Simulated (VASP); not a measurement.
# SiSnGe with optB86b-vdW: from relaxation to properties, part 4 of 5

Aim: relax SiSnGe, then compute properties on the relaxed cell. The cell is invented: it takes the structure of a Materials Project entry for SrSiGe (space group 187 there), with some of its atoms replaced by other elements, volume scaled by an estimate. It may not be a known or stable phase.

VASP 6.6.1, plane waves and PAW; the level of theory is named at each step.

So far. Step 5 (Density, ELF and potential (optB86b-vdW)): In this run the pressure is -0.02 GPa, small enough to go on. Step 6 (Bands along the symmetry lines (optB86b-vdW)): There is no gap at this level. The relaxed cell has a = 4.595, c = 3.414 Å (conventional setting).

### 7. Density of states (optB86b-vdW)

Level of this step: optB86b-vdW; plane waves and PAW (Sn_d, Ge_d, Si); invented cell (VASP).

Here the states are counted by energy and projected on the atoms. The mesh is finer than in the run before.

INCAR reads:

```
SYSTEM = SiSnGe
PREC = Accurate
ENCUT = 410
EDIFF = 1E-06
NELM = 100
ISMEAR = -5
SIGMA = 0.05
LREAL = .FALSE.
ALGO = Normal
GGA = MK
AGGAC = 0
LUSE_VDW = .TRUE.
PARAM1 = 0.1234
PARAM2 = 1
LASPH = .TRUE.
NBANDS = 29
LORBIT = 11
LWAVE = .FALSE.
LCHARG = .FALSE.
NEDOS = 2001
```

POSCAR reads:

```
SiSnGe
1.0
    4.5946423539      0.0000000000      0.0000000000
   -2.2973211770      3.9790770359      0.0000000000
    0.0000000000      0.0000000000      3.4139887757
Sn Ge Si
1 1 1
Direct
    0.6666666700      0.3333333300      0.0000000000
    0.0000000000      0.0000000000      0.5000000000
    0.3333333300      0.6666666700      0.5000000000
```

KPOINTS reads:

```
Automatic mesh
0
Gamma
8 8 10
0 0 0
```

PAW data sets: Sn_d, Ge_d and Si (PBE family, release 64).

The run is started by

```bash
> mpirun -np 1 vasp_std
```

The program printed:

```text
[... set-up lines as in an earlier step ...]
 entering main loop
       N       E                     dE             d eps       ncg     rms          rms(c)
DAV:   1     0.249359110932E+03    0.24936E+03   -0.12773E+04  4246   0.197E+03
DAV:   2     0.325805005343E+02   -0.21678E+03   -0.20435E+03  3512   0.523E+02
DAV:   3    -0.379803727535E+01   -0.36379E+02   -0.35872E+02  3939   0.124E+02
DAV:   4    -0.514548814773E+01   -0.13475E+01   -0.13458E+01  4215   0.265E+01
DAV:   5    -0.517506355909E+01   -0.29575E-01   -0.29606E-01  4135   0.426E+00    0.268E+00
DAV:   6    -0.508979038667E+01    0.85273E-01   -0.66656E-02  4711   0.257E+00    0.153E+00
DAV:   7    -0.507389087559E+01    0.15900E-01   -0.36044E-02  4563   0.129E+00    0.384E-01
DAV:   8    -0.507221404157E+01    0.16768E-02   -0.58170E-03  4441   0.585E-01    0.967E-02
DAV:   9    -0.507227128140E+01   -0.57240E-04   -0.47558E-04  4465   0.143E-01    0.570E-02
DAV:  10    -0.507224743383E+01    0.23848E-04   -0.59827E-05  4746   0.589E-02    0.211E-02
DAV:  11    -0.507223753928E+01    0.98945E-05   -0.89801E-06  4662   0.225E-02    0.430E-03
DAV:  12    -0.507224395570E+01   -0.64164E-05   -0.13595E-06  3216   0.122E-02    0.307E-03
DAV:  13    -0.507224244961E+01    0.15061E-05   -0.21869E-07  2305   0.469E-03    0.597E-04
DAV:  14    -0.507224199374E+01    0.45587E-06   -0.42119E-08  2215   0.137E-03
   1 F= -.50722420E+01 E0= -.50722420E+01  d E =0.000000E+00
 -----------------------------------------------------------------------------
|                                                                             |
|           W    W    AA    RRRRR   N    N  II  N    N   GGGG   !!!           |
|           W    W   A  A   R    R  NN   N  II  NN   N  G    G  !!!           |
|           W    W  A    A  R    R  N N  N  II  N N  N  G       !!!           |
|           W WW W  AAAAAA  RRRRR   N  N N  II  N  N N  G  GGG   !            |
|           WW  WW  A    A  R   R   N   NN  II  N   NN  G    G                |
|           W    W  A    A  R    R  N    N  II  N    N   GGGG   !!!           |
|                                                                             |
|     Tetrahedron method does not include variations of the Fermi             |
|     occupations, so forces and stress will be inaccurate. We suggest        |
|     using a different smearing scheme ISMEAR = 1 or 2 for metals in         |
|     relaxations.                                                            |
|                                                                             |
 -----------------------------------------------------------------------------
```

Run time: 1.7 min. Hardware: 1 MPI rank of AMD EPYC 7R43, shared host; peak memory 0.34 GiB.

OUTCAR, selected parts (step 7):

```text
   k-points           NKPTS =     60   k-points in BZ     NKDIM =     60   number of bands    NBANDS=     29

   NELECT =      32.0000    total number of electrons

 E-fermi :   7.7591

 k-point     1 :       0.0000    0.0000    0.0000
  band No.  band energies     occupation
    ...
     14       5.0511      2.00000
     15       5.0511      2.00000
     16       5.6573      2.00000
     17       5.6573      2.00000
     18       7.5916      2.42325
     19      11.6527      0.00000
     20      13.6561      0.00000
     21      15.5334      0.00000
     22      16.7642      0.00000
     23      16.7642      0.00000
    ...

Total vdW correction in eV:      5.2530088

  Total        0.1408757      0.1408757      0.2332527     -0.0000000      0.0000000      0.0000000
  in kB        3.6161849      3.6161849      5.9874382     -0.0000000      0.0000000      0.0000000
  external PRESSURE =       4.4066027 kB  Pullay stress =       0.0000000 kB

 POSITION                                       TOTAL-FORCE (eV/Angst)
 -----------------------------------------------------------------------------------
      2.29732      1.32636      0.00000         0.000000     -0.000000      0.000000
      0.00000      0.00000      1.70699        -0.000000      0.000000      0.000000
     -0.00000      2.65272      1.70699        -0.000000      0.000000      0.000000
 -----------------------------------------------------------------------------------
    total drift:                               -0.000014      0.000008      0.000000

  FREE ENERGIE OF THE ION-ELECTRON SYSTEM (eV)
  ---------------------------------------------------
  free  energy   TOTEN  =        -5.0722419937 eV

  energy  without entropy=       -5.0722419937  energy(sigma->0) =       -5.07224199

Total vdW correction in eV:      5.2530076

[... 6 parts as in an earlier step ...]

[... 10 further parts left out ...]
```

With tetrahedra the forces and stress of a metal are not exact derivatives of the energy.

Numbers from this step:

```yaml
scf_cycles: 14
irreducible_k_points: 60
free_energy_toten: -5.072 eV
fermi_energy: 7.759 eV
pressure: 0.4407 GPa
dos_at_the_fermi_level: 1.644 states/eV/cell
```

The density of states has structure finer than the step of the table below, so its rows give means over 1 eV, whole bins alone (the curve runs from -12.0 to 8.00 eV). Peaks (eV: height): total 3.9: 1.95, 4.5: 3.14, 5.8: 2.53, 6.3: 2.11; Sn p 1.0: 0.349, 4.5: 0.465, 5.8: 0.471, 6.3: 0.363; Ge p 3.9: 0.271, 4.5: 0.475, 5.8: 0.356, 6.3: 0.336; Si p 3.9: 0.226, 4.5: 0.354, 5.8: 0.278, 6.3: 0.264; Sn s -10.5: 0.0897, -7.0: 0.412, -6.4: 0.395, -3.1: 0.100.

States under -12.0 eV and over 8.0 eV are left out. Density of states against energy, zero at the Fermi level; means over each step; values in states/eV/cell:

```csv
energy (eV),total,Sn p,Ge p,Si p,Sn s,Si s,Ge s
-11,0.601,0.0132,0.00646,0.00629,0.0731,0.0591,0.151
-10,0.743,0.0223,0.00914,0.0116,0.0553,0.0684,0.230
-9,0.782,0.0195,0.0246,0.0150,0.0876,0.0834,0.188
-8,0.743,0.0220,0.0373,0.0172,0.134,0.0887,0.0914
-7,1.17,0.0272,0.0553,0.0284,0.291,0.121,0.130
-6,1.18,0.0234,0.0477,0.0249,0.288,0.158,0.146
-5,0.474,0.0226,0.0306,0.0191,0.0593,0.0713,0.0565
-4,1.17,0.136,0.146,0.0979,0.0550,0.0453,0.0394
-3,1.32,0.136,0.186,0.129,0.0780,0.0286,0.0328
-2,1.38,0.162,0.174,0.123,0.0685,0.0452,0.0454
-1,1.42,0.181,0.172,0.132,0.0495,0.0502,0.0537
0,1.63,0.225,0.205,0.168,0.0466,0.0440,0.0486
1,1.62,0.277,0.203,0.156,0.0319,0.0399,0.0352
2,1.57,0.273,0.196,0.161,0.0306,0.0368,0.0367
3,1.51,0.244,0.203,0.166,0.0353,0.0369,0.0344
4,1.81,0.269,0.256,0.207,0.0388,0.0276,0.0249
5,1.88,0.302,0.287,0.219,0.0255,0.0230,0.0177
6,2.03,0.353,0.301,0.239,0.0137,0.0161,0.0129
7,1.30,0.173,0.168,0.135,0.00963,0.00927,0.00795
```

The finer mesh and the other smearing move the Fermi level by +0.08 eV from the 6×6×7 run, one measure of the sampling error in the zero of the bands above. Of the states within 0.3 eV of the Fermi level, the largest shares in the PAW spheres are Sn p 13 %, Ge p 13 % and Si p 10 %. The rest lies in smaller channels or between the spheres.

### 8. Zone-centre phonons (optB86b-vdW)

Zone-centre modes test whether the atoms sit at a minimum within this cell. IBRION = 6 takes the force constants from differences of forces between displaced cells, so the forces must be tight.

INCAR reads:

```
SYSTEM = SiSnGe
PREC = Accurate
ENCUT = 410
EDIFF = 1E-08
NELM = 100
ISMEAR = 1
SIGMA = 0.2
LREAL = .FALSE.
ALGO = Normal
GGA = MK
AGGAC = 0
LUSE_VDW = .TRUE.
PARAM1 = 0.1234
PARAM2 = 1
LASPH = .TRUE.
NBANDS = 22
LORBIT = 11
LWAVE = .FALSE.
LCHARG = .FALSE.
IBRION = 6
NFREE = 2
POTIM = 0.015
ISIF = 2
NSW = 1
```

POSCAR is that of step 7.

KPOINTS reads:

```
Automatic mesh
0
Gamma
10 10 11
0 0 0
```

The run is started by

```bash
> mpirun -np 1 vasp_std
```

The program printed:

```text
[... set-up lines as in an earlier step ...]
 entering main loop
       N       E                     dE             d eps       ncg     rms          rms(c)
DAV:   1     0.227601865487E+03    0.22760E+03   -0.14189E+04  4012   0.261E+03
DAV:   2     0.260174845061E+02   -0.20158E+03   -0.19468E+03  3762   0.545E+02
DAV:   3    -0.405801966848E+01   -0.30076E+02   -0.29662E+02  4446   0.149E+02
DAV:   4    -0.515074860558E+01   -0.10927E+01   -0.10909E+01  4248   0.322E+01
DAV:   5    -0.517792843266E+01   -0.27180E-01   -0.27179E-01  4730   0.534E+00    0.266E+00
DAV:   6    -0.509673516630E+01    0.81193E-01   -0.99248E-02  4662   0.327E+00    0.151E+00
DAV:   7    -0.508065495892E+01    0.16080E-01   -0.49394E-02  4362   0.179E+00    0.361E-01
DAV:   8    -0.507940134963E+01    0.12536E-02   -0.62780E-03  4260   0.758E-01    0.965E-02
DAV:   9    -0.507939104761E+01    0.10302E-04   -0.57919E-04  4502   0.209E-01    0.562E-02
DAV:  10    -0.507938708352E+01    0.39641E-05   -0.81762E-05  4834   0.858E-02    0.247E-02
DAV:  11    -0.507938905835E+01   -0.19748E-05   -0.17071E-05  4784   0.462E-02    0.492E-03
DAV:  12    -0.507938841239E+01    0.64596E-06   -0.23471E-06  4432   0.182E-02    0.284E-03
DAV:  13    -0.507938842120E+01   -0.88130E-08   -0.28430E-07  4394   0.341E-03    0.610E-04
DAV:  14    -0.507938844586E+01   -0.24658E-07   -0.25409E-08  3448   0.171E-03    0.343E-04
DAV:  15    -0.507938844175E+01    0.41055E-08   -0.35409E-09  2256   0.819E-04
   1 F= -.50793884E+01 E0= -.50806472E+01  d E =0.377637E-02
 Found     6 degrees of freedom:
 Finite differences POTIM= 0.01500 DOF=   6
 bond charge predicted
       N       E                     dE             d eps       ncg     rms          rms(c)
DAV:   1    -0.507676915886E+01    0.26193E-02   -0.10940E+00 15684   0.462E+00    0.153E-01
DAV:   2    -0.507919768580E+01   -0.24285E-02   -0.24510E-02 19934   0.102E+00    0.462E-02
DAV:   3    -0.507921123794E+01   -0.13552E-04   -0.18518E-04 16746   0.964E-02    0.401E-02
DAV:   4    -0.507921232076E+01   -0.10828E-05   -0.14268E-05 20716   0.309E-02    0.215E-02
DAV:   5    -0.507921297414E+01   -0.65339E-06   -0.96643E-07 17024   0.830E-03    0.283E-03
DAV:   6    -0.507921306130E+01   -0.87160E-07   -0.10856E-07 17298   0.336E-03    0.102E-03
DAV:   7    -0.507921306906E+01   -0.77525E-08   -0.10418E-08  9148   0.874E-04
   2 F= -.50792131E+01 E0= -.50804691E+01  d E =0.376813E-02
[... from here on, the cycles between the ionic steps are left out ...]
   3 F= -.50792131E+01 E0= -.50804692E+01  d E =0.376813E-02
   4 F= -.50791820E+01 E0= -.50804391E+01  d E =0.377135E-02
   5 F= -.50791820E+01 E0= -.50804391E+01  d E =0.377135E-02
   6 F= -.50789382E+01 E0= -.50801703E+01  d E =0.369646E-02
   7 F= -.50789386E+01 E0= -.50801707E+01  d E =0.369646E-02
   8 F= -.50793066E+01 E0= -.50805657E+01  d E =0.377707E-02
   9 F= -.50793066E+01 E0= -.50805657E+01  d E =0.377707E-02
  10 F= -.50789903E+01 E0= -.50802221E+01  d E =0.369539E-02
  11 F= -.50789902E+01 E0= -.50802220E+01  d E =0.369543E-02
  12 F= -.50793484E+01 E0= -.50806086E+01  d E =0.378044E-02
 Finite differences progress:
  Degree of freedom:   6/  6
  Displacement:        1/  2
  Total:              11/ 12
 bond charge predicted
       N       E                     dE             d eps       ncg     rms          rms(c)
DAV:   1    -0.507901459075E+01    0.33382E-03   -0.10195E-01  5618   0.873E-01    0.428E-02
DAV:   2    -0.507934019222E+01   -0.32560E-03   -0.32041E-03  6396   0.233E-01    0.199E-02
DAV:   3    -0.507934575143E+01   -0.55592E-05   -0.69478E-05  6272   0.419E-02    0.105E-02
DAV:   4    -0.507934831240E+01   -0.25610E-05   -0.63059E-06  7426   0.133E-02    0.353E-03
DAV:   5    -0.507934839897E+01   -0.86563E-07   -0.88914E-07  5902   0.507E-03    0.877E-04
DAV:   6    -0.507934841476E+01   -0.15793E-07   -0.72810E-08  5534   0.181E-03    0.407E-04
DAV:   7    -0.507934841363E+01    0.11314E-08   -0.32496E-09  3298   0.563E-04
  13 F= -.50793484E+01 E0= -.50806086E+01  d E =0.378045E-02
 Finite differences progress:
  Degree of freedom:   6/  6
  Displacement:        2/  2
  Total:              12/ 12
```

Wall time 26 min (1 MPI rank); peak memory 0.69 GiB.

OUTCAR, selected parts (step 8):

```text
   k-points           NKPTS =     84   k-points in BZ     NKDIM =     84   number of bands    NBANDS=     22

   NELECT =      32.0000    total number of electrons

 E-fermi :   7.6975

 k-point     1 :       0.0000    0.0000    0.0000
  band No.  band energies     occupation
    ...
     14       5.0423      2.00000
     15       5.0423      2.00000
     16       5.6593      2.00000
     17       5.6593      2.00000
     18       7.5885      1.78749
     19      11.6495     -0.00000
     20      13.6475      0.00000
     21      15.5391      0.00000
     22      16.7655      0.00000

Total vdW correction in eV:      5.2516610

  Total        0.2224810      0.2224810      0.0071460     -0.0000000     -0.0000000      0.0000000
  in kB        5.7109358      5.7109359      0.1834342     -0.0000000     -0.0000000      0.0000000
  external PRESSURE =       3.8684353 kB  Pullay stress =       0.0000000 kB

 POSITION                                       TOTAL-FORCE (eV/Angst)
 -----------------------------------------------------------------------------------
      2.29732      1.32636      0.00000         0.000000     -0.000000     -0.010727
      0.00000      0.00000      1.70699        -0.000000      0.000000      0.004828
     -0.00000      2.65272      1.69199        -0.000000      0.000000      0.005899
 -----------------------------------------------------------------------------------
    total drift:                               -0.000014      0.000009      0.000050

  FREE ENERGIE OF THE ION-ELECTRON SYSTEM (eV)
  ---------------------------------------------------
  free  energy   TOTEN  =        -5.0793484136 eV

  energy  without entropy=       -5.0831288644  energy(sigma->0) =       -5.08060856

Total vdW correction in eV:      5.2516611

 Eigenvectors and eigenvalues of the dynamical matrix
 ----------------------------------------------------

   1 f  =    6.390262 THz    40.151201 2PiTHz  213.156198 cm-1    26.427988 meV
             X         Y         Z           dx          dy          dz
      2.297321  1.326359  0.000000     0.000007   -0.009545   -0.000000
      0.000000  0.000000  1.706994     0.000359   -0.518831    0.000000
     -0.000000  2.652718  1.706994    -0.000592    0.854823    0.000000

   2 f  =    6.390262 THz    40.151200 2PiTHz  213.156196 cm-1    26.427988 meV
             X         Y         Z           dx          dy          dz
      2.297321  1.326359  0.000000     0.009545    0.000007   -0.000000
      0.000000  0.000000  1.706994     0.518831    0.000359   -0.000000
     -0.000000  2.652718  1.706994    -0.854823   -0.000592   -0.000000

   3 f  =    3.000983 THz    18.855734 2PiTHz  100.102026 cm-1    12.411064 meV
             X         Y         Z           dx          dy          dz
      2.297321  1.326359  0.000000     0.000000    0.000000    0.670915
      0.000000  0.000000  1.706994    -0.000000   -0.000000   -0.514342
     -0.000000  2.652718  1.706994    -0.000000   -0.000000   -0.534159

   4 f  =    2.586557 THz    16.251819 2PiTHz   86.278267 cm-1    10.697137 meV
             X         Y         Z           dx          dy          dz
      2.297321  1.326359  0.000000    -0.000474    0.684091   -0.000000
      0.000000  0.000000  1.706994     0.000434   -0.626897    0.000000
     -0.000000  2.652718  1.706994     0.000258   -0.372854    0.000000

   5 f  =    2.586557 THz    16.251819 2PiTHz   86.278266 cm-1    10.697137 meV
             X         Y         Z           dx          dy          dz
      2.297321  1.326359  0.000000     0.684091    0.000474   -0.000000
      0.000000  0.000000  1.706994    -0.626897   -0.000434   -0.000000
     -0.000000  2.652718  1.706994    -0.372854   -0.000258    0.000000

   6 f  =    1.200389 THz     7.542267 2PiTHz   40.040670 cm-1     4.964408 meV
             X         Y         Z           dx          dy          dz
      2.297321  1.326359  0.000000     0.000000    0.000000   -0.134343
      0.000000  0.000000  1.706994     0.000000    0.000000    0.624114
     -0.000000  2.652718  1.706994     0.000000    0.000000   -0.769697

   7 f/i=    0.023787 THz     0.149457 2PiTHz    0.793444 cm-1     0.098374 meV
             X         Y         Z           dx          dy          dz
      2.297321  1.326359  0.000000    -0.729334   -0.000641   -0.000000
      0.000000  0.000000  1.706994    -0.581218   -0.000510   -0.000000
     -0.000000  2.652718  1.706994    -0.360911   -0.000317   -0.000000

   8 f/i=    0.023787 THz     0.149457 2PiTHz    0.793444 cm-1     0.098374 meV
             X         Y         Z           dx          dy          dz
      2.297321  1.326359  0.000000     0.000641   -0.729334    0.000000
      0.000000  0.000000  1.706994     0.000510   -0.581218    0.000000
     -0.000000  2.652718  1.706994     0.000317   -0.360911    0.000000

   9 f/i=    0.026687 THz     0.167681 2PiTHz    0.890192 cm-1     0.110370 meV
             X         Y         Z           dx          dy          dz
      2.297321  1.326359  0.000000     0.000000   -0.000000   -0.729264
      0.000000  0.000000  1.706994     0.000000   -0.000000   -0.588162
     -0.000000  2.652718  1.706994     0.000000   -0.000000   -0.349629

 ELASTIC MODULI CONTR FROM IONIC RELAXATION (kBar)
 Direction    XX          YY          ZZ          XY          YZ          ZX
 --------------------------------------------------------------------------------
 XX        -112.0984    112.0984      0.0000      0.0000      0.0000     -0.0000
 YY         112.0984   -112.0984     -0.0000      0.0000     -0.0000      0.0000
 ZZ           0.0000     -0.0000     -0.0000      0.0000      0.0000     -0.0000
 XY           0.0000      0.0000      0.0000   -112.0984     -0.0000      0.0000
 YZ           0.0000     -0.0000      0.0000     -0.0000     -0.0000      0.0000
 ZX          -0.0000      0.0000     -0.0000      0.0000      0.0000     -0.0000
 --------------------------------------------------------------------------------

[... 6 parts as in an earlier step ...]

[... 10 further parts left out ...]
```

The last energy, forces, stress and levels in OUTCAR belong to the last displaced cell, not to the cell of POSCAR.

This step gave:

* bands: 22
* irreducible k-points: 84
* pressure of the cell: 0.3891 GPa
* largest force of the cell: 0 eV/Å

Modes at Γ, with each element's share of the kinetic energy:

| mode | frequency (cm⁻¹) | symmetry | Sn % | Ge % | Si % |
| --- | --- | --- | --- | --- | --- |
| 1 | -0.9 | acoustic | 53 | 35 | 12 |
| 2 | -0.8 | acoustic | 53 | 34 | 13 |
| 3 | -0.8 | acoustic | 53 | 34 | 13 |
| 4 | 40.0 | A2'' | 2 | 39 | 59 |
| 5 | 86.3 | E' | 47 | 39 | 14 |
| 6 | 86.3 | E' | 47 | 39 | 14 |
| 7 | 100.1 | A2'' | 45 | 26 | 29 |
| 8 | 213.2 | E' | 0 | 27 | 73 |
| 9 | 213.2 | E' | 0 | 27 | 73 |

Displacements in mode 4 (40.0 cm⁻¹), the largest set to 1:
```
Sn1  0.00  0.00 -0.08
Ge2  0.00  0.00  0.50
Si3  0.00  0.00 -1.00
```

Displacements in mode 7 (100.1 cm⁻¹), the largest set to 1:
```
Sn1  0.00  0.00  0.61
Ge2  0.00  0.00 -0.60
Si3  0.00  0.00 -1.00
```

The three acoustic modes lie within 0.9 cm⁻¹ of zero, and all others are real. By the characters of their eigenvectors the optical modes sort into (cm⁻¹) Raman active: E' 86, E' 213; infrared active: A2'' 40, E' 86, A2'' 100, E' 213.

[end of part 4 of 5]

[Lines on the potential files, build, host, timing and source positions are cut from VASP's logs without a mark.]

[Logs are printed without paths, hosts, clocks, repeated set-up lines and the standing remarks that a program may print on its own settings, such as how far it seeks lower states.]

[Hosts, paths, dates, database ids (printed as entryN), source tags and the programs' standing remarks are cut or masked in the printed files.]

[A measured line is paired with the nearest computed mode of its activity, which favours agreement.]

[In band tables of VASP the shares of atoms and orbitals are scaled to a sum of 1 inside the atoms' spheres.]
